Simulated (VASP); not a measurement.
# Si (P6_122) in VASP: further runs

Runs on Si. Level: PBE. Tasks: single point.

All numbers are computed with VASP 6.6.1; they aren't measurements. Logs are shortened: lines on timing, memory, paths and dates and some standing lists are left out, and cuts for length are marked.

## 1. The structure

Symmetry: P6_122, No. 178, hexagonal system. The conventional cell has a = 5.740 Å, b = 5.740 Å, c = 3.385 Å, α = 90.00°, β = 90.00°, γ = 120.00°. Si (site symmetry 2) is surrounded by 4 Si at 2.20 to 2.24 Å.

The cell was built by a generator and needn't be a form met in nature.

## 2. Single point, PBE

Input file INCAR:

```
SYSTEM = Si
PREC = Accurate
ENCUT = 520
EDIFF = 1E-6
ISMEAR = 0
SIGMA = 0.1
LREAL = .False.
LASPH = .True.
NELM = 60
ALGO = Normal
ISIF = 2
LWAVE = .False.
LCHARG = .True.
GGA = PE
LELF = .True.
LVHAR = .True.
NBANDS = 21
```

Input file KPOINTS:

```
Automatic mesh
0
Gamma
  6 6 6
  0 0 0
```

Input file POSCAR:

```
Si
1.0
    5.7401011700      0.0000000000      0.0000000000
   -2.8700505800      4.9710734300      0.0000000000
    0.0000000000      0.0000000000      3.3851873400
Si
6
Direct
    0.6226509800      0.6226509800      0.1666666700
    0.3773490200      0.0000000000      0.5000000000
    0.0000000000      0.3773490200      0.8333333300
    0.0000000000      0.6226509800      0.3333333300
    0.3773490200      0.3773490200      0.6666666700
    0.6226509800      0.0000000000      0.0000000000
```

Potentials or basis: VASP PAW PBE potentials, release 64 (Si).

Run with:

```bash
$ cat potpaw_PBE.64/Si/POTCAR > POTCAR
$ mpirun -np 1 vasp_std > vasp.out
```

OUTCAR:

```text
SYSTEM = Si
   PREC = Accurate
   ENCUT = 520
   EDIFF = 1E-6
   ISMEAR = 0
   LREAL = .False.
   LASPH = .True.
   NELM = 60
   ISIF = 2
   GGA = PE

 ion  position               nearest neighbor table
   1  0.623  0.623  0.167-   5 2.20   5 2.20   4 2.24   6 2.24
   2  0.377  0.000  0.500-   6 2.20   6 2.20   5 2.24   4 2.24
   3  0.000  0.377  0.833-   4 2.20   4 2.20   5 2.24   6 2.24
   4  0.000  0.623  0.333-   3 2.20   3 2.20   1 2.24   2 2.24
   5  0.377  0.377  0.667-   1 2.20   1 2.20   3 2.24   2 2.24
   6  0.623  0.000  0.000-   2 2.20   2 2.20   1 2.24   3 2.24

  LATTYP: Found a hexagonal cell.
 ALAT       =     5.7401011700
 C/A-ratio  =     0.5897434975

  Lattice vectors:

 A1 = (   5.7401011700,   0.0000000000,   0.0000000000)
 A2 = (  -2.8700505800,   4.9710734300,   0.0000000000)
 A3 = (   0.0000000000,   0.0000000000,   3.3851873400)

Analysis of symmetry for initial positions (statically):
=====================================================================
 Subroutine PRICEL returns:
 Original cell was already a primitive cell.

 Routine SETGRP: Setting up the symmetry group for a
 hexagonal supercell.

 Subroutine GETGRP returns: Found 12 space group operations
 (whereof  2 operations were pure point group operations)
 out of a pool of 24 trial point group operations.

The static configuration has the point symmetry C_2 .
 The point group associated with its full space group is D_6 .

Analysis of symmetry for dynamics (positions and initial velocities):
=====================================================================
 Subroutine PRICEL returns:
 Original cell was already a primitive cell.

 Routine SETGRP: Setting up the symmetry group for a
 hexagonal supercell.

 Subroutine GETGRP returns: Found 12 space group operations
 (whereof  2 operations were pure point group operations)
 out of a pool of 24 trial point group operations.

The dynamic configuration has the point symmetry C_2 .
 The point group associated with its full space group is D_6 .

 Subroutine INISYM returns: Found 12 space group operations
 (whereof  2 operations are pure point group operations),
 and found     1 'primitive' translations

----------------------------------------------------------------------------------------

                                     Primitive cell

  volume of cell :      96.5945

  direct lattice vectors                    reciprocal lattice vectors
     5.740101170  0.000000000  0.000000000     0.174212957  0.100581898  0.000000000
    -2.870050580  4.971073430  0.000000000     0.000000000  0.201163796  0.000000000
     0.000000000  0.000000000  3.385187340     0.000000000  0.000000000  0.295404626

  length of vectors
     5.740101170  5.740101164  3.385187340     0.201163796  0.201163796  0.295404626

  position of ions in fractional coordinates (direct lattice)
     0.622650980  0.622650980  0.166666670
     0.377349020  0.000000000  0.500000000
     1.000000000  0.377349020  0.833333330
     1.000000000  0.622650980  0.333333330
     0.377349020  0.377349020  0.666666670
     0.622650980  0.000000000  0.000000000

  ion indices of the primitive-cell ions
   primitive index   ion index
                 1           1
                 2           2
                 3           3
                 4           4
                 5           5
                 6           6

----------------------------------------------------------------------------------------

 KPOINTS: Automatic mesh

Automatic generation of k-mesh.
 Grid dimensions read from file:
 generate k-points for:    6    6    6

 Generating k-lattice:

  Cartesian coordinates                     Fractional coordinates (reciprocal lattice)
     0.029035493  0.016763650  0.000000000     0.166666667 -0.000000000  0.000000000
     0.000000000  0.033527299  0.000000000     0.000000000  0.166666667  0.000000000
     0.000000000  0.000000000  0.049234104     0.000000000  0.000000000  0.166666667

  Length of vectors
     0.033527299  0.033527299  0.049234104

  Shift w.r.t. Gamma in fractional coordinates (k-lattice)
     0.000000000  0.000000000  0.000000000

 Subroutine IBZKPT returns following result:
 ===========================================

 Found     28 irreducible k-points:

 Following reciprocal coordinates:
            Coordinates               Weight
  0.000000  0.000000  0.000000      1.000000
  0.166667  0.000000  0.000000      6.000000
  0.333333  0.000000  0.000000      6.000000
  0.500000  0.000000  0.000000      3.000000
  0.166667  0.166667  0.000000      6.000000
  0.333333  0.166667  0.000000     12.000000
[... 16 lines left out ...]
  0.166667  0.000000  0.500000      6.000000
  0.333333  0.000000  0.500000      6.000000
 [... further k-points ...]
   k-points           NKPTS =     28   k-points in BZ     NKDIM =     28   number of bands    NBANDS=     21
   number of dos      NEDOS =    301   number of ions     NIONS =      6
   total plane-waves  NPLWV =  64512
   dimension x,y,z NGX =    48 NGY =   48 NGZ =   28
   dimension x,y,z NGXF=    96 NGYF=   96 NGZF=   56
   ions per type =               6
   NGX,Y,Z   is equivalent  to a cutoff of  13.90, 13.90, 13.75 a.u.
   NGXF,Y,Z  is equivalent  to a cutoff of  27.80, 27.80, 27.50 a.u.
 SYSTEM =  Si
   PREC   = accura    normal or accurate (medium, high low for compatibility)
   ISTART =      0    job   : 0-new  1-cont  2-samecut
   ICHARG =      2    charge: 1-file 2-atom 10-const
   ISPIN  =      1    spin polarized calculation?
   LNONCOLLINEAR =      F non collinear calculations
   LSORBIT =      F    spin-orbit coupling
   LASPH  =      T    aspherical Exc in radial PAW
   ENCUT  =  520.0 eV  38.22 Ry    6.18 a.u.  10.67 10.67  6.29*2*pi/ulx,y,z
   NELM   =     60;   NELMIN=  2; NELMDL= -5     # of ELM steps
   EDIFF  = 0.1E-05   stopping-criterion for ELM
   LREAL  =      F    real-space projection
   EDIFFG = 0.1E-04   stopping-criterion for IOM
   NSW    =      0    number of steps for IOM
   IBRION =     -1    ionic relax: 0-MD 1-quasi-New 2-CG
   NFREE  =      0    steps in history (QN), initial steepest desc. (CG)
   ISIF   =      2    stress and relaxation
   ISYM   =      2    0-nonsym 1-usesym 2-fastsym
   POTIM  = 0.5000    time-step for ionic-motion
   TEBEG  =    0.0;   TEEND  =   0.0 temperature during run
   PSTRESS=    0.0 pullay stress
   NELECT =      24.0000    total number of electrons
   NUPDOWN=      -1.0000    fix difference up-down
   EMIN   =  10.00;   EMAX   =-10.00  energy-range for DOS
   EFERMI =   0.00;   METHOD = LEGACY
   ISMEAR =     0;   SIGMA  =   0.10  broadening in eV -4-tet -1-fermi 0-gaus
   EFERMI_NEDOS =   21; number of points for ismear=-14 and -15
   IALGO  =     38    algorithm
   IMIX   =      4    mixing-type and parameters
     AMIX     =   0.40;   BMIX     =  1.00
     AMIX_MAG =   1.60;   BMIX_MAG =  1.00
  volume/ion in A,a.u.               =      16.10       108.64
  Fermi-wavevector in a.u.,A,eV,Ry     =   1.029187  1.944882 14.411652  1.059227
  Thomas-Fermi vector in A             =   2.163222
   LORBIT       =      0    0 simple, 1 ext, 2 COOP (PROOUT), +10 PAW based schemes
   GGA     = PE    functional components
   LHFCALC =     F    Hartree Fock is set to
   AEXX    =    0.0000 exact exchange contribution
   IVDW    =     0    specifies the selected vdW correction
   LEPSILON=     F    determine dielectric tensor
   LRPA    =     F    only Hartree local field effects (RPA)
 non-spin polarized calculation
 Gauss-broadening in eV      SIGMA  =   0.10
  energy-cutoff  :      520.00
  volume of cell :       96.59
 maximum number of plane-waves:      2641
 NGX is ok and might be reduce to    48
   NGX = 21   NGY = 21   NGZ = 13

 number of electron      24.0000000 magnetization

 Free energy of the ion-electron system (eV)
  ---------------------------------------------------
  ext. energy  EPLUGINS =         0.00000000
  ---------------------------------------------------
  free energy    TOTEN  =       -29.84857595 eV

  energy without entropy =      -29.84371272  energy(sigma->0) =      -29.84614433

 E-fermi :   8.1901     XC(G=0): -10.3402

 val. band max:        8.1712631390   @ k =   0.1667   0.0000   0.3333
 cond. band min:       8.2199234787   @ k =   0.1667   0.1667   0.0000
 fundamental gap:      0.0486603396
 Fermi energy:         8.1900508147

 k-point     1 :       0.0000    0.0000    0.0000
  band No.  band energies     occupation
      1      -5.4571      2.00000
      2      -1.2418      2.00000
      3      -1.2418      2.00000
      4       0.3984      2.00000
      5       0.3984      2.00000
      6       1.2678      2.00000
[... 13 lines left out ...]
     20      13.1776      0.00000
     21      13.1780      0.00000

 k-point     2 :       0.1667    0.0000    0.0000
  band No.  band energies     occupation
      1      -5.3134      2.00000
      2      -1.9679      2.00000
      3      -1.5071      2.00000
      4       0.3875      2.00000
      5       0.9509      2.00000
      6       1.9955      2.00000
[... 13 lines left out ...]
     20      13.4599      0.00000
     21      13.5289      0.00000

 k-point     3 :       0.3333    0.0000    0.0000
  band No.  band energies     occupation
      1      -4.8980      2.00000
      2      -3.0625      2.00000
      3      -1.8468      2.00000
      4       0.1948      2.00000
      5       2.1431      2.00000
      6       3.4555      2.00000
[... 13 lines left out ...]
     20      13.6383      0.00000
     21      14.3900      0.00000
[... 457 lines left out ...]
 k-point    23 :       0.1667    0.0000    0.5000
  band No.  band energies     occupation
      1      -2.4312      2.00000
      2      -2.4312      2.00000
      3       0.6336      2.00000
      4       0.6336      2.00000
      5       1.7178      2.00000
      6       1.7178      2.00000
[... 13 lines left out ...]
     20      14.9287      0.00000
     21      15.2574      0.00000

 k-point    24 :       0.3333    0.0000    0.5000
  band No.  band energies     occupation
      1      -2.0765      2.00000
      2      -2.0765      2.00000
      3      -0.2824      2.00000
      4      -0.2824      2.00000
      5       1.5354      2.00000
      6       1.5354      2.00000
[... 13 lines left out ...]
     20      14.1951      0.00000
     21      15.3677      0.00000

 [... further k-points ...]

------------------------ aborting loop because EDIFF is reached ----------------------------------------

  FORCE on cell =-STRESS in cart. coord.  units (eV):
  Direction    XX          YY          ZZ          XY          YZ          ZX
  --------------------------------------------------------------------------------------
  -------------------------------------------------------------------------------------
  Total       15.0746154     15.0746153     21.2114813      0.0000000     -0.0000000     -0.0000000
  in kB      250.0370630    250.0370627    351.8269862      0.0000003     -0.0000000     -0.0000000
  external PRESSURE =     283.9670373 kB  Pullay stress =       0.0000000 kB

 VOLUME and BASIS-vectors are now :
 -----------------------------------------------------------------------------
  energy-cutoff  :      520.00
  volume of cell :       96.59
      direct lattice vectors                 reciprocal lattice vectors
     5.740101170  0.000000000  0.000000000     0.174212957  0.100581898  0.000000000
    -2.870050580  4.971073430  0.000000000     0.000000000  0.201163796  0.000000000
     0.000000000  0.000000000  3.385187340     0.000000000  0.000000000  0.295404626

 POSITION                                       TOTAL-FORCE (eV/Angst)
 -----------------------------------------------------------------------------------
      1.78704      3.09524      0.56420         0.353292      0.611919      0.000000
      2.16602      0.00000      1.69259        -0.706584      0.000000     -0.000000
     -1.08301      1.87583      2.82099         0.353292     -0.611919     -0.000000
     -1.78704      3.09524      1.12840        -0.353292      0.611919     -0.000000
      1.08301      1.87583      2.25679        -0.353292     -0.611919      0.000000
      3.57408      0.00000      0.00000         0.706584      0.000000     -0.000000
 -----------------------------------------------------------------------------------
    total drift:                                0.000000     -0.000000     -0.000001

  FREE ENERGIE OF THE ION-ELECTRON SYSTEM (eV)
  ---------------------------------------------------
  free  energy   TOTEN  =       -29.8485759505 eV

  energy  without entropy=      -29.8437127172  energy(sigma->0) =      -29.84614433
```

It took 45 s on 1 thread of Intel Xeon Platinum 8259CL at 2.50GHz (Skylake/Cascade Lake), shared host; peak memory 0.23 GiB.

Results:

```yaml
Free_energy: -29.8486 eV
Pressure: 28.4 GPa
Largest_force: 0.707 eV/Å
Band_gap_on_the_k_mesh: none (metal or under the smearing width)
```

Forces on the atoms (eV/Å):
```
Si   0.353  0.612  0.000
Si  -0.707  0.000  0.000
Si   0.353 -0.612  0.000
Si  -0.353  0.612  0.000
Si  -0.353 -0.612  0.000
Si   0.707  0.000  0.000
```

Stress tensor (GPa, compression positive):
```
25.00  0.00  0.00
 0.00 25.00  0.00
 0.00  0.00 35.18
```

Caveat: the pressure on the cell as given is tens of GPa.

(Part 1 of 2 ends here.)
